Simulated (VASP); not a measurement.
All values below come from r2SCAN meta-GGA, VASP's PBE PAW potentials (set 64) (plane waves; VASP).

Input for VASP

**KPOINTS**
```
Automatic
0
G
  10 10 10
0 0 0
```

INCAR:
```
SYSTEM = H2S
PREC = Accurate
ENCUT = 530
EDIFF = 1E-7
NELM = 100
ALGO = Normal
LREAL = .FALSE.
LASPH = .TRUE.
ISMEAR = 1
SIGMA = 0.1
METAGGA = R2SCAN
LMIXTAU = .TRUE.
LWAVE = .FALSE.
LCHARG = .FALSE.
IBRION = 6
ISIF = 3
NFREE = 2
POTIM = 0.015
NSW = 1
```

### POSCAR
```
H2S
1.0
  0.0000000000   2.2802035180   2.2802035180
  2.2802035180   0.0000000000   2.2802035180
  2.2802035180   2.2802035180   0.0000000000
H S
2 1
Cartesian
  1.1401017590   1.1401017590   1.1401017590
  3.4203052770   3.4203052770   3.4203052770
  4.5604070360   2.2802035180   2.2802035180
```

POTCAR, in this order: H S (PBE.64 set). Program: vasp_std.

What VASP printed:

File OSZICAR:
```
...
DAV:   2    -0.122744504066E+02    0.55543E-02   -0.16533E-02  6232   0.115E+00    0.266E-01
DAV:   3    -0.122729957245E+02    0.14547E-02   -0.11495E-02  5616   0.833E-01    0.632E-02
DAV:   4    -0.122733182500E+02   -0.32253E-03   -0.46646E-04  5664   0.238E-01    0.519E-02
DAV:   5    -0.122733338575E+02   -0.15607E-04   -0.31379E-05  5680   0.705E-02    0.334E-02
DAV:   6    -0.122733834768E+02   -0.49619E-04   -0.16424E-04  4736   0.164E-01    0.803E-03
DAV:   7    -0.122733884687E+02   -0.49918E-05   -0.31008E-05  5056   0.650E-02    0.105E-02
DAV:   8    -0.122733869472E+02    0.15215E-05   -0.68044E-07  6544   0.942E-03    0.532E-03
DAV:   9    -0.122733869527E+02   -0.54973E-08   -0.43252E-07  5216   0.948E-03
  11 F= -.12273387E+02 E0= -.12273639E+02  d E =0.755317E-03
       N       E                     dE             d eps       ncg     rms          rms(c)
DAV:   1    -0.122765470365E+02   -0.31601E-02   -0.37133E-01  5480   0.397E+00    0.305E-01
DAV:   2    -0.122746826809E+02    0.18644E-02   -0.10641E-02  6280   0.949E-01    0.182E-01
DAV:   3    -0.122731156228E+02    0.15671E-02   -0.58434E-03  5816   0.591E-01    0.423E-02
DAV:   4    -0.122734366783E+02   -0.32106E-03   -0.36597E-04  5392   0.223E-01    0.294E-02
DAV:   5    -0.122733209314E+02    0.11575E-03   -0.16803E-04  5216   0.156E-01    0.661E-03
DAV:   6    -0.122733502411E+02   -0.29310E-04   -0.14005E-04  4896   0.155E-01    0.147E-03
DAV:   7    -0.122734038972E+02   -0.53656E-04   -0.17827E-05  5600   0.499E-02    0.165E-03
DAV:   8    -0.122733885238E+02    0.15373E-04   -0.77882E-07  6408   0.933E-03    0.886E-04
DAV:   9    -0.122733894009E+02   -0.87712E-06   -0.48962E-07  4968   0.920E-03    0.111E-04
DAV:  10    -0.122733862878E+02    0.31131E-05   -0.40229E-08  2744   0.235E-03    0.590E-05
DAV:  11    -0.122733866586E+02   -0.37087E-06   -0.61399E-09  2680   0.964E-04    0.311E-05
DAV:  12    -0.122733871094E+02   -0.45079E-06   -0.61304E-10  2648   0.287E-04    0.714E-06
DAV:  13    -0.122733867560E+02    0.35344E-06   -0.28883E-10  2616   0.203E-04    0.392E-06
DAV:  14    -0.122733867956E+02   -0.39603E-07   -0.21711E-11  2616   0.545E-05
  12 F= -.12273387E+02 E0= -.12273639E+02  d E =0.755292E-03
       N       E                     dE             d eps       ncg     rms          rms(c)
DAV:   1    -0.122800700634E+02   -0.66833E-02   -0.43289E-01  5368   0.437E+00    0.469E-01
DAV:   2    -0.122744419320E+02    0.56281E-02   -0.16019E-02  6296   0.114E+00    0.266E-01
DAV:   3    -0.122730049694E+02    0.14370E-02   -0.11251E-02  5680   0.824E-01    0.617E-02
DAV:   4    -0.122733479171E+02   -0.34295E-03   -0.53198E-04  5680   0.258E-01    0.484E-02
DAV:   5    -0.122733726275E+02   -0.24710E-04   -0.56035E-05  5584   0.943E-02    0.245E-02
DAV:   6    -0.122733849505E+02   -0.12323E-04   -0.13977E-04  4816   0.154E-01    0.275E-03
DAV:   7    -0.122733877535E+02   -0.28031E-05   -0.28081E-05  5136   0.612E-02    0.617E-03
DAV:   8    -0.122733872600E+02    0.49357E-06   -0.53299E-07  6624   0.881E-03    0.354E-03
DAV:   9    -0.122733868633E+02    0.39668E-06   -0.59260E-07  4928   0.106E-02    0.221E-04
DAV:  10    -0.122733868389E+02    0.24346E-07   -0.88317E-08  2984   0.400E-03
  13 F= -.12273387E+02 E0= -.12273639E+02  d E =0.755323E-03
       N       E                     dE             d eps       ncg     rms          rms(c)
DAV:   1    -0.122753820454E+02   -0.19952E-02   -0.23668E-01  3232   0.382E+00    0.219E-01
DAV:   2    -0.122736417749E+02    0.17403E-02   -0.61096E-03  3688   0.749E-01    0.124E-01
DAV:   3    -0.122742080949E+02   -0.56632E-03   -0.25178E-03  3800   0.407E-01    0.163E-02
DAV:   4    -0.122737290158E+02    0.47908E-03   -0.33978E-04  3592   0.216E-01    0.684E-03
DAV:   5    -0.122738403563E+02   -0.11134E-03   -0.14162E-04  3016   0.163E-01    0.242E-03
DAV:   6    -0.122740147392E+02   -0.17438E-03   -0.53653E-05  3048   0.981E-02    0.119E-03
DAV:   7    -0.122738631093E+02    0.15163E-03   -0.47198E-06  3680   0.223E-02    0.460E-04
DAV:   8    -0.122739013480E+02   -0.38239E-04   -0.44798E-07  3448   0.681E-03    0.124E-04
DAV:   9    -0.122738999645E+02    0.13836E-05   -0.62571E-08  1896   0.321E-03    0.170E-04
DAV:  10    -0.122738893534E+02    0.10611E-04   -0.25145E-08  1736   0.169E-03    0.103E-04
DAV:  11    -0.122738998072E+02   -0.10454E-04   -0.20697E-08  1656   0.141E-03    0.308E-05
DAV:  12    -0.122738986818E+02    0.11254E-05   -0.84561E-10  1648   0.345E-04    0.274E-05
DAV:  13    -0.122738990713E+02   -0.38954E-06   -0.14169E-10  1640   0.131E-04    0.103E-05
DAV:  14    -0.122738989870E+02    0.84280E-07   -0.21858E-11  1632   0.514E-05
  14 F= -.12273899E+02 E0= -.12274065E+02  d E =0.497136E-03
       N       E                     dE             d eps       ncg     rms          rms(c)
DAV:   1    -0.122736985436E+02    0.20053E-03   -0.15995E-01  2744   0.343E+00    0.116E-01
DAV:   2    -0.122738498923E+02   -0.15135E-03   -0.10324E-03  4336   0.336E-01    0.576E-02
DAV:   3    -0.122738895510E+02   -0.39659E-04   -0.13384E-04  2952   0.141E-01    0.104E-02
DAV:   4    -0.122739038632E+02   -0.14312E-04   -0.61956E-05  3144   0.104E-01    0.327E-03
DAV:   5    -0.122739081762E+02   -0.43129E-05   -0.12051E-05  3024   0.484E-02    0.257E-03
DAV:   6    -0.122739002573E+02    0.79189E-05   -0.51569E-06  3088   0.313E-02    0.117E-03
DAV:   7    -0.122738989605E+02    0.12968E-05   -0.10382E-06  3376   0.113E-02    0.289E-04
DAV:   8    -0.122738987832E+02    0.17726E-06   -0.77461E-08  2024   0.312E-03    0.253E-04
DAV:   9    -0.122738990429E+02   -0.25962E-06   -0.25877E-08  1616   0.192E-03    0.158E-04
DAV:  10    -0.122738989434E+02    0.99469E-07   -0.44921E-09  1616   0.802E-04
  15 F= -.12273899E+02 E0= -.12274065E+02  d E =0.497144E-03
       N       E                     dE             d eps       ncg     rms          rms(c)
DAV:   1    -0.122738542260E+02    0.44817E-04   -0.31679E-01  1640   0.413E+00    0.117E-01
DAV:   2    -0.122749058680E+02   -0.10516E-02   -0.91516E-03  2312   0.935E-01    0.287E-02
DAV:   3    -0.122749361319E+02   -0.30264E-04   -0.42341E-05  2248   0.695E-02    0.168E-02
DAV:   4    -0.122749389423E+02   -0.28104E-05   -0.79201E-05  2104   0.780E-02    0.986E-03
DAV:   5    -0.122749424095E+02   -0.34671E-05   -0.36573E-05  1776   0.642E-02    0.346E-03
DAV:   6    -0.122749575078E+02   -0.15098E-04   -0.13038E-05  1888   0.351E-02    0.320E-03
DAV:   7    -0.122749468103E+02    0.10697E-04   -0.47179E-07  2344   0.828E-03    0.274E-03
DAV:   8    -0.122749547776E+02   -0.79672E-05   -0.56218E-07  1840   0.826E-03    0.450E-04
DAV:   9    -0.122749488351E+02    0.59424E-05   -0.14230E-07  1168   0.399E-03    0.120E-04
DAV:  10    -0.122749495987E+02   -0.76354E-06   -0.85824E-09   968   0.924E-04    0.175E-04
DAV:  11    -0.122749496345E+02   -0.35817E-07   -0.88348E-10  1064   0.313E-04
  16 F= -.12274950E+02 E0= -.12275119E+02  d E =0.508583E-03
       N       E                     dE             d eps       ncg     rms          rms(c)
DAV:   1    -0.122712825212E+02    0.36671E-02   -0.87110E-01  1656   0.579E+00    0.304E-01
DAV:   2    -0.122748519694E+02   -0.35694E-02   -0.24699E-02  2184   0.151E+00    0.967E-02
DAV:   3    -0.122748547667E+02   -0.27973E-05   -0.22870E-04  2272   0.171E-01    0.376E-02
DAV:   4    -0.122748852108E+02   -0.30444E-04   -0.48324E-04  1920   0.187E-01    0.314E-02
DAV:   5    -0.122749227478E+02   -0.37537E-04   -0.19106E-04  1696   0.132E-01    0.482E-03
DAV:   6    -0.122749471074E+02   -0.24360E-04   -0.42422E-05  1816   0.595E-02    0.472E-03
DAV:   7    -0.122749490416E+02   -0.19342E-05   -0.13404E-06  2432   0.130E-02    0.330E-03
DAV:   8    -0.122749494076E+02   -0.36602E-06   -0.32220E-07  1736   0.625E-03    0.119E-03
DAV:   9    -0.122749496761E+02   -0.26846E-06   -0.22309E-07  1800   0.470E-03    0.301E-04
DAV:  10    -0.122749496865E+02   -0.10432E-07   -0.18821E-08   936   0.153E-03
  17 F= -.12274950E+02 E0= -.12275119E+02  d E =0.508588E-03
```

File OUTCAR:
```
------------------------ aborting loop because EDIFF is reached ----------------------------------------
  FORCE on cell =-STRESS in cart. coord.  units (eV):
  Direction    XX          YY          ZZ          XY          YZ          ZX
  --------------------------------------------------------------------------------------
  Total        0.0749477      0.0702084      0.0702084      0.0000000      0.0000000      0.0000000
  in kB        5.0642863      4.7440476      4.7440476      0.0000000      0.0000000      0.0000000
  external PRESSURE =       4.8507939 kB  Pullay stress =       0.0000000 kB
  volume of cell :       23.71
      direct lattice vectors                 reciprocal lattice vectors
     0.000000000  2.280203518  2.280203518    -0.219278672  0.219278672  0.219278672
     2.280203518  0.000000000  2.280203518     0.219278672 -0.219278672  0.219278672
     2.280203518  2.280203518  0.000000000     0.219278672  0.219278672 -0.219278672
 POSITION                                       TOTAL-FORCE (eV/Angst)
 -----------------------------------------------------------------------------------
      1.14010      1.14010      1.14010         0.093332      0.000000      0.000000
      3.42031      3.42031      3.42031         0.093332     -0.000000     -0.000000
     -0.01500      0.00000      0.00000        -0.186663      0.000000      0.000000
 -----------------------------------------------------------------------------------
    total drift:                                0.000023      0.000000      0.000000
  FREE ENERGIE OF THE ION-ELECTRON SYSTEM (eV)
  ---------------------------------------------------
  free  energy   TOTEN  =       -12.2749496865 eV

  energy  without entropy=      -12.2754582747  energy(sigma->0) =      -12.27511922

   1 f  =    0.025206 THz     0.158374 2PiTHz    0.840781 cm-1     0.104243 meV
             X         Y         Z           dx          dy          dz
      1.140102  1.140102  1.140102    -0.021723    0.057767   -0.159371
      3.420305  3.420305  3.420305    -0.021723    0.057767   -0.159371
      0.000000  0.000000  0.000000    -0.123338    0.327987   -0.904874

   2 f  =    0.025206 THz     0.158374 2PiTHz    0.840781 cm-1     0.104243 meV
             X         Y         Z           dx          dy          dz
      1.140102  1.140102  1.140102    -0.128910    0.098711    0.053350
      3.420305  3.420305  3.420305    -0.128910    0.098711    0.053350
      0.000000  0.000000  0.000000    -0.731926    0.560458    0.302912

   3 f  =    0.025206 THz     0.158374 2PiTHz    0.840781 cm-1     0.104243 meV
             X         Y         Z           dx          dy          dz
      1.140102  1.140102  1.140102     0.110082    0.126993    0.031026
      3.420305  3.420305  3.420305     0.110082    0.126993    0.031026
      0.000000  0.000000  0.000000     0.625025    0.721038    0.176159

   4 f/i=    2.345867 THz    14.739517 2PiTHz   78.249701 cm-1     9.701722 meV
             X         Y         Z           dx          dy          dz
      1.140102  1.140102  1.140102    -0.180954   -0.011484    0.683465
      3.420305  3.420305  3.420305     0.180954    0.011484   -0.683465
      0.000000  0.000000  0.000000    -0.000000    0.000000    0.000000

   5 f/i=    2.345867 THz    14.739517 2PiTHz   78.249701 cm-1     9.701722 meV
             X         Y         Z           dx          dy          dz
      1.140102  1.140102  1.140102    -0.645931   -0.228471   -0.174855
      3.420305  3.420305  3.420305     0.645931    0.228471    0.174855
      0.000000  0.000000  0.000000     0.000000   -0.000000   -0.000000

   6 f/i=    2.345867 THz    14.739517 2PiTHz   78.249701 cm-1     9.701722 meV
             X         Y         Z           dx          dy          dz
      1.140102  1.140102  1.140102    -0.223672    0.669081   -0.047976
      3.420305  3.420305  3.420305     0.223672   -0.669081    0.047976
      0.000000  0.000000  0.000000    -0.000000   -0.000000   -0.000000

   7 f/i=   40.291482 THz   253.158848 2PiTHz 1343.979176 cm-1   166.632106 meV
             X         Y         Z           dx          dy          dz
      1.140102  1.140102  1.140102    -0.686143   -0.000000   -0.000000
      3.420305  3.420305  3.420305    -0.686143   -0.000000    0.000000
      0.000000  0.000000  0.000000     0.241694    0.000000    0.000000

   8 f/i=   40.291482 THz   253.158848 2PiTHz 1343.979176 cm-1   166.632106 meV
             X         Y         Z           dx          dy          dz
      1.140102  1.140102  1.140102     0.000000    0.000000   -0.686143
      3.420305  3.420305  3.420305     0.000000    0.000000   -0.686143
      0.000000  0.000000  0.000000    -0.000000   -0.000000    0.241694

   9 f/i=   40.291482 THz   253.158848 2PiTHz 1343.979176 cm-1   166.632106 meV
             X         Y         Z           dx          dy          dz
      1.140102  1.140102  1.140102    -0.000000    0.686143    0.000000
      3.420305  3.420305  3.420305    -0.000000    0.686143   -0.000000
      0.000000  0.000000  0.000000     0.000000   -0.241694   -0.000000

 ELASTIC MODULI CONTR FROM IONIC RELAXATION (kBar)
 Direction    XX          YY          ZZ          XY          YZ          ZX
 --------------------------------------------------------------------------------
 XX           0.0000      0.0000      0.0000      0.0000      0.0000      0.0000
 YY           0.0000      0.0000      0.0000      0.0000      0.0000      0.0000
 ZZ           0.0000      0.0000      0.0000      0.0000      0.0000      0.0000
 XY           0.0000      0.0000      0.0000      0.0000      0.0000      0.0000
 YZ           0.0000      0.0000      0.0000      0.0000      0.0000      0.0000
 ZX           0.0000      0.0000      0.0000      0.0000      0.0000      0.0000
 --------------------------------------------------------------------------------

 TOTAL ELASTIC MODULI (kBar)
 Direction    XX          YY          ZZ          XY          YZ          ZX
 --------------------------------------------------------------------------------
 XX        1676.0032    630.2260    630.2260     -0.0000      0.0000     -0.0000
 YY         630.2260   1676.0032    630.2260      0.0000     -0.0000      0.0000
 ZZ         630.2260    630.2260   1676.0032      0.0000      0.0000      0.0000
 XY          -0.0000      0.0000      0.0000    109.2220      0.0000      0.0000
 YZ           0.0000     -0.0000      0.0000      0.0000    109.2220      0.0000
 ZX          -0.0000      0.0000      0.0000      0.0000      0.0000    109.2220
 --------------------------------------------------------------------------------
```
(Selected blocks of OUTCAR.)

Finite-difference elastic constants of metals are sensitive to mesh and smearing; shear constants can be off by tens of GPa.

The structure comes from a measured H2S entry (Fm-3m) of the Crystallography Open Database, whose conditions weren't checked. It was relaxed first with its symmetry held, which changed the volume by -51 %. The result is a hypothetical antifluorite cell without H2S molecules, unlike real solid H2S at ambient pressure. Six of its zone-centre modes are imaginary, so it is a saddle point, and these elastic constants aren't those of real solid H2S. The zero contribution from ionic relaxation isn't physical: in the antifluorite structure a shear strain couples to the motion of the two H atoms against each other, which is one of the imaginary modes here. The "total" moduli are thus clamped-ion values, and the shear constant of 109 kBar lacks its relaxation part.
